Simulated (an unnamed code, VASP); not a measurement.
# Al2O3 (liquid Al2O3 at 2400 K): VASP beside the unnamed code, part 2 of 2

One calculation is typed for both programs; each brings its own data sets. How far apart do they land? Of the first pair: The structure shown is the start of the unnamed-code relaxation below; VASP solves that cell, so the two are compared at the walk's first step.

VASP 6.6.1 and the unnamed code.

So far: The structure; the unnamed code: relaxation, PBEsol; VASP: single point, PBEsol, start cell, pair 1.

## (3) VASP: single point, PBEsol, start cell, pair 1 (continued)

Level of this step: PBEsol; plane waves and PAW (Al, O) (VASP).

Numbers of over 12 decimals in the logs are rounded to 6 here.

From OUTCAR (step 3):

```text
  FREE ENERGIE OF THE ION-ELECTRON SYSTEM (eV)
  ---------------------------------------------------
  free  energy   TOTEN  =      -970.1819130913 eV

  energy  without entropy=     -970.1819130892  energy(sigma->0) =     -970.18191309

[... 1 further part left out ...]
```

The run ends at a pressure of 4.26 GPa, with forces up to 11 eV/Å.

## (4) Differences

Known differences besides the potentials themselves: the cutoff is 420 eV in the unnamed code and 520 eV in VASP (PREC = Accurate, projectors in real space); the unnamed code makes its cores anew for this functional, VASP keeps those of its PBE data sets. Total energies have different zeros and are not compared.

Forces on 7 of the 135 atoms, those with the largest forces and the largest differences (eV/Å; atoms numbered as in POSCAR):

```tsv
atom	unnamed code x, y, z	VASP x, y, z
Al7	5.272, -3.159, 7.648	5.374, -3.218, 7.796
Al21	-7.504, 2.285, 0.278	-7.672, 2.334, 0.229
Al38	-5.505, 5.346, -0.453	-5.595, 5.415, -0.501
Al41	1.786, -2.901, 7.496	1.804, -2.931, 7.540
O65	-2.994, 2.075, -10.157	-3.072, 2.093, -10.383
O92	-8.014, -2.457, 2.844	-8.231, -2.497, 2.911
O116	8.523, 6.074, -1.792	8.740, 6.206, -1.848
```

The forces differ by 61 meV/Å r.m.s., which is 2.5 % of the r.m.s. force of 2.505 eV/Å (both taken over all components).

## (5) the unnamed code: relaxation, PBEsol

This run makes the geometry at which the two programs are then compared.

The structure compared here is the end of the unnamed-code relaxation.

This is the run of step 2 again, met here at its other cell.

## (6) VASP: single point, PBEsol, relaxed atoms in a fixed cell, pair 2

The same cell, functional, mesh and smearing now go to VASP, with its own data sets.

The input, INCAR:

```
SYSTEM = Al2O3
PREC = Accurate
ENCUT = 520
EDIFF = 1E-06
NELM = 120
ISMEAR = -1
SIGMA = 0.025
LREAL = Auto
ALGO = Normal
GGA = PS
NBANDS = 432
LORBIT = 11
LWAVE = .FALSE.
LCHARG = .FALSE.
ISIF = 2
LASPH = .TRUE.
GGA_COMPAT = .FALSE.
EFERMI = MIDGAP
NCORE = 4
```

The input, POSCAR:

```
Al2O3
1.0
   11.6084000000      0.0000000000      0.0000000000
    0.0000000000     11.6084000000      0.0000000000
    0.0000000000      0.0000000000     11.6084000000
Al O
54 81
Direct
    0.5027500000      0.7510800000      0.6081200000
    0.4886900000      0.6745900000      0.3955000000
    0.1696000000      0.2409100000      0.3554200000
    0.5343700000      0.8805200000      0.2547100000
    0.8271400000      0.8901400000      0.2744000000
    0.5358500000      0.0794000000      0.4279500000
    0.9040400000      0.0449600000      0.9505800000
    0.0618000000      0.0191200000      0.3815200000
    0.9190700000      0.5844100000      0.3756600000
    0.4356200000      0.5932400000      0.1954000000
    0.3796000000      0.3001100000      0.1483400000
    0.7638400000      0.9455300000      0.7217600000
    0.8797900000      0.7014100000      0.0814100000
    0.5208600000      0.2957400000      0.4997800000
    0.3309000000      0.2055900000      0.8154400000
    0.0494800000      0.9228500000      0.1272000000
    0.5178300000      0.9915500000      0.8618100000
    0.7357100000      0.0620600000      0.1106700000
    0.4398500000      0.4345100000      0.9555300000
    0.2133100000      0.4138800000      0.8094000000
    0.0328400000      0.2698400000      0.8310900000
    0.1076500000      0.7796500000      0.9418100000
    0.6545500000      0.4771000000      0.8541200000
    0.2925800000      0.7911900000      0.1588300000
    0.6859200000      0.8541400000      0.4677900000
    0.8005600000      0.3745500000      0.4353400000
    0.4728600000      0.7171100000      0.8860200000
    0.0279300000      0.7766200000      0.5525900000
    0.1306400000      0.5655100000      0.5553200000
    0.3137500000      0.4433600000      0.3899600000
[... 99 atom lines left out ...]
    0.2990600000      0.4863000000      0.9166500000
    0.1277700000      0.9859100000      0.2413200000
    0.5072400000      0.0627100000      0.0061900000
    0.3334200000      0.9415900000      0.1419600000
    0.5795200000      0.8006600000      0.3751500000
    0.0501600000      0.9814900000      0.9772800000
```

The input, KPOINTS:

```
Automatic mesh
0
Gamma
1 1 1
0 0 0
```

Potentials, in the order of the species: Al and O (PBE family, release 64).

Started as:

```console
$ mpirun -np 16 vasp_gam
```

Output:

```text
[banner, memory and clock lines left out]
running   16 mpi-ranks, on    1 nodes
[...]
[... a notice as in an earlier step ...]

 LDA part: xc-table for (Slater+PW92), standard interpolation
 POSCAR, INCAR and KPOINTS ok, starting setup
[...]
entering main loop
       N       E                     dE             d eps       ncg     rms          rms(c)
DAV:   1     0.541208730025E+04    0.54121E+04   -0.37433E+05   872   0.147E+03
DAV:   2    -0.655776842670E+03   -0.60679E+04   -0.58286E+04  1088   0.349E+02
DAV:   3    -0.115073392297E+04   -0.49496E+03   -0.49097E+03  1032   0.104E+02
DAV:   4    -0.115992257437E+04   -0.91887E+01   -0.91558E+01  1016   0.156E+01
[...]
DAV:  18    -0.102756403155E+04    0.12587E-05   -0.20632E-05  1016   0.919E-03    0.971E-03
DAV:  19    -0.102756403182E+04   -0.26543E-06   -0.10251E-05   920   0.728E-03    0.573E-03
DAV:  20    -0.102756403184E+04   -0.19987E-07   -0.42719E-06   984   0.382E-03
   1 F= -.10275640E+04 E0= -.10275640E+04  d E =0.000000E+00
```

Hardware: 16 MPI ranks of Intel Xeon 6975P-C (Granite Rapids), shared host.

OUTCAR, selected parts (step 6):

```text
  FREE ENERGIE OF THE ION-ELECTRON SYSTEM (eV)
  ---------------------------------------------------
  free  energy   TOTEN  =     -1027.5640318385 eV

  energy  without entropy=    -1027.5640318385  energy(sigma->0) =    -1027.56403184

[... 1 part as in an earlier step ...]
```

The run ends at a pressure of -4.82 GPa, with forces up to 0.085 eV/Å.

## (7) Differences

The two programs side by side:

```tsv
quantity	unnamed code	VASP	difference
gap on the k mesh (eV)	2.929	2.918	+0.011
```

The largest component of a force difference here is 57 meV/Å. A gap on the mesh is an upper bound, since the band edges may lie between its points.

## (8) What came out

```json
{
 "r.m.s. force difference (single point, PBEsol, start cell, pair 1)": "2.5 % of the r.m.s. force",
 "r.m.s. force difference (single point, PBEsol, relaxed atoms in a fixed cell, pair 2)": "17 meV/Å"
}
```

The r.m.s. force difference is 17 meV/Å (single point, PBEsol, relaxed atoms in a fixed cell, pair 2), beyond the 12 meV/Å picked in this series as the mark of a large difference. What causes the difference of the single point, PBEsol, relaxed atoms in a fixed cell, pair 2 pair stays open here. Such differences can come from data sets, numerical settings and the points named under the comparisons, not from the functional's error against experiment.

[Lines on the potential files, build, host, timing and source positions are cut from VASP's logs without a mark.]

[Logs are printed without paths, hosts, clocks, repeated set-up lines and the standing remarks that a program may print on its own settings, such as how far it seeks lower states.]

[Hosts, paths, dates, database ids (printed as entryN), source tags and the programs' standing remarks are cut or masked in the printed files.]

[VASP runs that did not converge can be left out without a line of their own.]
